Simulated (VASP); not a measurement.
Method: PBEsol GGA, VASP's PBE PAW potentials (set 64) (plane waves; VASP).

VASP ran on this input.

File POSCAR:
```
ZnSiP2
1
   -2.6795881621     2.6795881621     5.2044190080
    2.6795881621    -2.6795881621     5.2044190080
    2.6795881621     2.6795881621    -5.2044190080
Zn Si P
2 2 4
Direct
  0.0000000000   1.0000000000   0.0000000000
  0.7500000000   0.2500000000   0.5000000000
  0.5000000000   0.5000000000   0.0000000000
  0.2500000000   0.7500000000   0.5000000000
  0.8750000000   0.8596235522   0.4846235522
  0.1403764478   0.6250000000   0.0153764478
  0.3750000000   0.3903764478   0.5153764478
  0.6096235522   0.1250000000   0.9846235522
```

**INCAR**
```
ALGO=Normal
EDIFF=1E-6
EDIFFG=-0.02
ENCUT=400
GGA=PS
IBRION=2
ISIF=3
ISMEAR=0
LASPH=.TRUE.
LCHARG=.FALSE.
LMAXMIX=4
LREAL=.FALSE.
LWAVE=.FALSE.
NELM=100
NSW=60
PREC=Accurate
SIGMA=0.05
SYSTEM=ZnSiP2
```

**KPOINTS**
```
Automatic mesh
0
Gamma
5 5 5
0 0 0
```

POTCAR, in this order: Zn Si P (PBE.64 set). Program: vasp_std.

What VASP printed:

OSZICAR:
```
       N       E                     dE             d eps       ncg     rms          rms(c)
DAV:   1     0.279903727489E+03    0.27990E+03   -0.19718E+04  1116   0.141E+03
DAV:   2    -0.136558252235E+02   -0.29356E+03   -0.28560E+03  1215   0.321E+02
DAV:   3    -0.409111543633E+02   -0.27255E+02   -0.26799E+02  1347   0.102E+02
DAV:   4    -0.416714863675E+02   -0.76033E+00   -0.75798E+00  1312   0.177E+01
DAV:   5    -0.416917871424E+02   -0.20301E-01   -0.20295E-01  1434   0.279E+00    0.120E+01
DAV:   6    -0.403140488088E+02    0.13777E+01   -0.45466E+00  1490   0.602E+01    0.819E+00
DAV:   7    -0.402600799656E+02    0.53969E-01   -0.31523E+00  1298   0.120E+01    0.381E+00
DAV:   8    -0.402384019033E+02    0.21678E-01   -0.83254E-02  1665   0.264E+00    0.146E+00
DAV:   9    -0.402329524970E+02    0.54494E-02   -0.34588E-02  1449   0.296E+00    0.188E-01
DAV:  10    -0.402324760500E+02    0.47645E-03   -0.39174E-03  1771   0.983E-01    0.138E-01
DAV:  11    -0.402325633930E+02   -0.87343E-04   -0.72804E-04  1501   0.181E-01    0.662E-02
DAV:  12    -0.402325873506E+02   -0.23958E-04   -0.59079E-05  1354   0.468E-02    0.271E-02
DAV:  13    -0.402325924222E+02   -0.50716E-05   -0.67077E-05  1798   0.944E-02    0.144E-02
DAV:  14    -0.402325887207E+02    0.37015E-05   -0.15323E-05  1693   0.572E-02    0.946E-03
DAV:  15    -0.402325884170E+02    0.30371E-06   -0.23196E-06   964   0.135E-02
   1 F= -.40232588E+02 E0= -.40232588E+02  d E =-.402326E+02
       N       E                     dE             d eps       ncg     rms          rms(c)
DAV:   1    -0.402361707277E+02   -0.35820E-02   -0.60894E-02  1435   0.362E+00    0.428E-01
DAV:   2    -0.402335474093E+02    0.26233E-02   -0.16122E-02  1483   0.278E+00    0.159E-01
DAV:   3    -0.402332461850E+02    0.30122E-03   -0.90957E-04  1342   0.276E-01    0.864E-02
DAV:   4    -0.402331048191E+02    0.14137E-03   -0.25312E-04  1409   0.130E-01    0.198E-02
DAV:   5    -0.402330989584E+02    0.58607E-05   -0.35854E-05  1477   0.118E-01    0.129E-02
DAV:   6    -0.402330979430E+02    0.10154E-05   -0.14328E-05  1376   0.225E-02    0.362E-03
DAV:   7    -0.402330979517E+02   -0.86693E-08   -0.79890E-07   817   0.709E-03
   2 F= -.40233098E+02 E0= -.40233098E+02  d E =-.509535E-03
```

File OUTCAR:
```
------------------------ aborting loop because EDIFF is reached ----------------------------------------
  FORCE on cell =-STRESS in cart. coord.  units (eV):
  Direction    XX          YY          ZZ          XY          YZ          ZX
  --------------------------------------------------------------------------------------
  Total       -0.1503250     -0.1503250      0.0263759      0.0000000      0.0000000      0.0000000
  in kB       -1.6067876     -1.6067876      0.2819255      0.0000000      0.0000000      0.0000000
  external PRESSURE =      -0.9772166 kB  Pullay stress =       0.0000000 kB
  volume of cell :      149.89
      direct lattice vectors                 reciprocal lattice vectors
    -2.680621951  2.680621951  5.214972891     0.000000000  0.186523877  0.095877775
     2.680621951 -2.680621951  5.214972891     0.186523877  0.000000000  0.095877775
     2.680621951  2.680621951 -5.214972891     0.186523877  0.186523877  0.000000000
 POSITION                                       TOTAL-FORCE (eV/Angst)
 -----------------------------------------------------------------------------------
      2.68062      2.68062      5.21497         0.000000     -0.000000      0.000000
     -0.00000      2.68062      2.60749         0.000000     -0.000000     -0.000000
      2.68062      2.68062      0.00000         0.000000     -0.000000      0.000000
      2.68062     -0.00000      2.60749         0.000000     -0.000000      0.000000
      1.25967      1.34031      6.51872         0.010980     -0.000000      0.000000
      1.34031     -1.25967      3.91123         0.000000     -0.010980      0.000000
      1.42095      1.34031      1.30374        -0.010980     -0.000000      0.000000
      1.34031      3.94029     -1.30374         0.000000      0.010980      0.000000
 -----------------------------------------------------------------------------------
    total drift:                                0.000011      0.000011      0.000001
  FREE ENERGIE OF THE ION-ELECTRON SYSTEM (eV)
  ---------------------------------------------------
  free  energy   TOTEN  =       -40.2330979517 eV

  energy  without entropy=      -40.2330979517  energy(sigma->0) =      -40.23309795

 reached required accuracy - stopping structural energy minimisation
```
(Selected blocks of OUTCAR.)

CONTCAR:
```
ZnSiP2
   1.00000000000000
    -2.6806219510029679    2.6806219510029679    5.2149728910879913
     2.6806219510029679   -2.6806219510029679    5.2149728910879913
     2.6806219510029679    2.6806219510029679   -5.2149728910879913
  Zn              Si              P
     2     2     4
Direct
     1.0000000000000000    1.0000000000000000    1.0000000000000000
     0.7500000000000000    0.2500000000000000    0.5000000000000000
     0.5000000000000000    0.5000000000000000    1.0000000000000000
     0.2500000000000000    0.7500000000000000    0.5000000000000000
     0.8750000000000000    0.8599581875030149    0.4849581875030149
     0.1400418124969851    0.6250000000000000    0.0150418124969851
     0.3750000000000000    0.3900418124969851    0.5150418124969851
     0.6099581875030149    0.1250000000000000    0.9849581875030149
```

OUTCAR:
```
 val. band max:        4.6740834277   @ k =   0.0000   0.0000   0.0000

 cond. band min:       5.8229421916   @ k =   0.0000   0.0000   0.0000


 Fermi energy:         4.9218225139

 k-point     1 :       0.0000    0.0000    0.0000
  band No.  band energies     occupation
      1      -8.4552      2.00000
      2      -5.4762      2.00000
      3      -5.4762      2.00000
      4      -5.4742      2.00000
      5      -3.9423      2.00000
      6      -2.2328      2.00000
      7      -2.1733      2.00000
      8      -2.1733      2.00000
      9      -2.1633      2.00000
     10      -2.0388      2.00000
     11      -2.0094      2.00000
     12      -2.0005      2.00000
     13      -1.8853      2.00000
     14      -1.8647      2.00000
     15      -1.8647      2.00000
     16      -1.6796      2.00000
     17      -0.2230      2.00000
     18       0.2603      2.00000
     19       0.2603      2.00000
     20       0.5697      2.00000
     21       1.0473      2.00000
     22       2.2252      2.00000
     23       2.2252      2.00000
     24       4.5391      2.00000
     25       4.5391      2.00000
     26       4.6741      2.00000
     27       5.8229      0.00000
     28       6.4322      0.00000
     29       7.2858      0.00000
     30       7.9350      0.00000
     31       7.9350      0.00000

 k-point     2 :       0.2000   -0.0000    0.0000
  band No.  band energies     occupation
      1      -8.2715      2.00000
      2      -5.8946      2.00000
      3      -5.6136      2.00000
      4      -5.5469      2.00000
      5      -3.5808      2.00000
      6      -2.3566      2.00000
      7      -2.2388      2.00000
      8      -2.1630      2.00000
      9      -2.1255      2.00000
     10      -2.1172      2.00000
     11      -2.0413      2.00000
     12      -1.9786      2.00000
     13      -1.9510      2.00000
     14      -1.8885      2.00000
     15      -1.7821      2.00000
     16      -1.4158      2.00000
     17      -0.2206      2.00000
...
```

The compound is ZnSiP2 in the chalcopyrite structure. This run relaxes it. Symmetry was kept, so distortions that lower it aren't found. The start is the result of an earlier pass.
